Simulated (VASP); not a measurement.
Input for VASP

**POSCAR**
```
CoO
1
    4.3452000000     2.1726000000     2.1726000000
    2.1726000000     4.3452000000     2.1726000000
    2.1726000000     2.1726000000     4.3452000000
Co O
2 2
Cartesian
  0.0000000000   0.0000000000   0.0000000000
  0.5000000000   0.5000000000   0.5000000000
  0.2500000000   0.2500000000   0.2500000000
  0.7500000000   0.7500000000   0.7500000000
```

### KPOINTS
```
Automatic mesh
0
Gamma
6 6 6
0 0 0
```

**INCAR**
```
SYSTEM = CoO
PREC = Accurate
ENCUT = 520
EDIFF = 1E-6
NELM = 100
ALGO = Normal
LREAL = .FALSE.
LASPH = .TRUE.
ISMEAR = 0
SIGMA = 0.05
GGA = PE
LMAXMIX = 4
ISPIN = 2
MAGMOM = 3.0 -3.0 0.0 0.0
LORBIT = 10
LWAVE = .FALSE.
LCHARG = .FALSE.
ISIF = 2
```

POTCAR, in this order: Co O (PBE.64 set). Program: vasp_std.

Output of the run:

**standard output**
```
 POSCAR found type information on POSCAR CoO
 POSCAR found :  2 types and       4 ions
 Reading from existing POTCAR
 Reading from existing POTCAR
 LDA part: xc-table for (Slater+PW92), standard interpolation

 -----------------------------------------------------------------------------
|                                                                             |
|           W    W    AA    RRRRR   N    N  II  N    N   GGGG   !!!           |
|           W    W   A  A   R    R  NN   N  II  NN   N  G    G  !!!           |
|           W    W  A    A  R    R  N N  N  II  N N  N  G       !!!           |
|           W WW W  AAAAAA  RRRRR   N  N N  II  N  N N  G  GGG   !            |
|           WW  WW  A    A  R   R   N   NN  II  N   NN  G    G                |
|           W    W  A    A  R    R  N    N  II  N    N   GGGG   !!!           |
|                                                                             |
|     The distance between some ions is very small. Please check the          |
|     nearest-neighbor list in the OUTCAR file.                               |
|     I HOPE YOU KNOW WHAT YOU ARE DOING!                                     |
|                                                                             |
 -----------------------------------------------------------------------------

 POSCAR, INCAR and KPOINTS ok, starting setup
 WAVECAR not read
 entering main loop
       N       E                     dE             d eps       ncg     rms          rms(c)
DAV:   1     0.191009148612E+04    0.19101E+04   -0.25448E+04  2683   0.324E+03
DAV:   2     0.141695400701E+04   -0.49314E+03   -0.47732E+03  2959   0.848E+02
DAV:   3     0.134941653386E+04   -0.67537E+02   -0.67142E+02  2696   0.287E+02
DAV:   4     0.134458249584E+04   -0.48340E+01   -0.48207E+01  3389   0.759E+01
DAV:   5     0.134424312474E+04   -0.33937E+00   -0.33778E+00  3503   0.175E+01    0.591E+02
DAV:   6     0.156509157459E+04    0.22085E+03   -0.29443E+02  2650   0.252E+02    0.250E+02
DAV:   7     0.156174743847E+04   -0.33441E+01   -0.37987E+02  3615   0.227E+02    0.131E+02
DAV:   8     0.157241496206E+04    0.10668E+02   -0.17851E+02  3236   0.352E+02    0.102E+02
DAV:   9     0.157912127383E+04    0.67063E+01   -0.31717E+01  3464   0.135E+02    0.330E+01
DAV:  10     0.158211240744E+04    0.29911E+01   -0.16188E+01  3523   0.830E+01    0.188E+01
DAV:  11     0.158184505231E+04   -0.26736E+00   -0.25693E+00  2839   0.197E+01    0.933E+00
DAV:  12     0.158193438023E+04    0.89328E-01   -0.22704E-01  3697   0.571E+00    0.600E+00
DAV:  13     0.158198661466E+04    0.52234E-01   -0.16943E-01  3711   0.357E+00    0.460E+00
DAV:  14     0.158198581081E+04   -0.80385E-03   -0.10252E-02  2883   0.896E-01    0.488E+00
DAV:  15     0.158199150974E+04    0.56989E-02   -0.43112E-03  3931   0.131E+00    0.393E+00
DAV:  16     0.158200828430E+04    0.16775E-01   -0.19213E-01  4090   0.518E+00    0.373E+00
DAV:  17     0.158200655099E+04   -0.17333E-02   -0.20480E-02  2835   0.184E+00    0.336E+00
DAV:  18     0.158200915189E+04    0.26009E-02   -0.14518E-02  2941   0.110E+00    0.382E-01
DAV:  19     0.158200899749E+04   -0.15440E-03   -0.12973E-03  3261   0.516E-01    0.395E-01
DAV:  20     0.158200896178E+04   -0.35703E-04   -0.25743E-04  2665   0.156E-01    0.193E-01
DAV:  21     0.158200896061E+04   -0.11763E-05   -0.30010E-04  3584   0.162E-01    0.677E-02
DAV:  22     0.158200895926E+04   -0.13440E-05   -0.55695E-05  3118   0.840E-02    0.390E-02
DAV:  23     0.158200895771E+04   -0.15526E-05   -0.70691E-06  2293   0.261E-02    0.709E-02
DAV:  24     0.158200895891E+04    0.12029E-05   -0.50260E-06  2022   0.400E-02    0.460E-02
DAV:  25     0.158200895842E+04   -0.49465E-06   -0.17038E-06  1980   0.161E-02
   1 F= 0.15820090E+04 E0= 0.15820124E+04  d E =-.688162E-02  mag=     0.0002
```

File OUTCAR:
```
------------------------ aborting loop because EDIFF is reached ----------------------------------------
  FORCE on cell =-STRESS in cart. coord.  units (eV):
  Direction    XX          YY          ZZ          XY          YZ          ZX
  --------------------------------------------------------------------------------------
  Total     1444.8558887   1444.8558887   1444.8558887   1447.3739258   1447.3739258   1447.3739258
  in kB    56433.3455980  56433.3455980  56433.3455980  56531.6953782  56531.6953782  56531.6953782
  external PRESSURE =   56433.3455980 kB  Pullay stress =       0.0000000 kB
  volume of cell :       41.02
      direct lattice vectors                 reciprocal lattice vectors
     4.345200000  2.172600000  2.172600000     0.345208506 -0.115069502 -0.115069502
     2.172600000  4.345200000  2.172600000    -0.115069502  0.345208506 -0.115069502
     2.172600000  2.172600000  4.345200000    -0.115069502 -0.115069502  0.345208506
 POSITION                                       TOTAL-FORCE (eV/Angst)
 -----------------------------------------------------------------------------------
      0.00000      0.00000      0.00000     -2002.237634  -2002.237634  -2002.237634
      0.50000      0.50000      0.50000       110.954013    110.954013    110.954013
      0.25000      0.25000      0.25000        52.661372     52.661372     52.661372
      0.75000      0.75000      0.75000      1838.622249   1838.622249   1838.622249
 -----------------------------------------------------------------------------------
    total drift:                               -0.002012     -0.002012     -0.002012
  FREE ENERGIE OF THE ION-ELECTRON SYSTEM (eV)
  ---------------------------------------------------
  free  energy   TOTEN  =      1582.0089584197 eV

  energy  without entropy=     1582.0158400392  energy(sigma->0) =     1582.01239923

 total charge

# of ion       s       p       d       tot
------------------------------------------
    1        3.375   3.351  10.047  16.773
    2        4.992  10.744  10.900  26.636
    3        0.372   5.282   0.000   5.655
    4        0.816   4.948   0.000   5.764
--------------------------------------------------
tot          9.555  24.325  20.947  54.828

 magnetization (x)

# of ion       s       p       d       tot
------------------------------------------
    1        0.000   0.000   0.000   0.001
    2        0.000   0.000   0.000   0.001
    3        0.000   0.000   0.000   0.000
    4       -0.000   0.000   0.000   0.000
--------------------------------------------------
tot          0.000   0.001   0.001   0.001
```
(Selected blocks of OUTCAR.)

Q: Read input and log: which fault does this run have?
A. fractional coordinates stand under the word Cartesian
B. IBRION is misspelt, so VASP ignores the line and takes its default
C. NELM is too small, so the electronic loop ends before EDIFF is met
D. the mesh has unequal divisions along equivalent axes and breaks the lattice's symmetry

A: A, fractional coordinates stand under the word Cartesian. The run ends without an error. Against the sound run, the energy per atom (σ→0) goes up by 402.072 eV/atom; the pressure rises by 5654.72 GPa; the largest force goes up by 3467.977 eV/Å; the cell moment hardly moves.

To mend it, correct POSCAR.
File POSCAR:
```
CoO
1
    4.3452000000     2.1726000000     2.1726000000
    2.1726000000     4.3452000000     2.1726000000
    2.1726000000     2.1726000000     4.3452000000
Co O
2 2
Direct
  0.0000000000   0.0000000000   0.0000000000
  0.5000000000   0.5000000000   0.5000000000
  0.2500000000   0.2500000000   0.2500000000
  0.7500000000   0.7500000000   0.7500000000
```
The mended run (PBE GGA, plane waves, VASP's PBE PAW potentials (set 64)) converges, and its OSZICAR ends with
```
   1 F= -.26277377E+02 E0= -.26276538E+02  d E =-.167860E-02  mag=     0.0000
```

The compound is CoO in the rock salt, AFM-II order structure. The cell was not relaxed at this level.
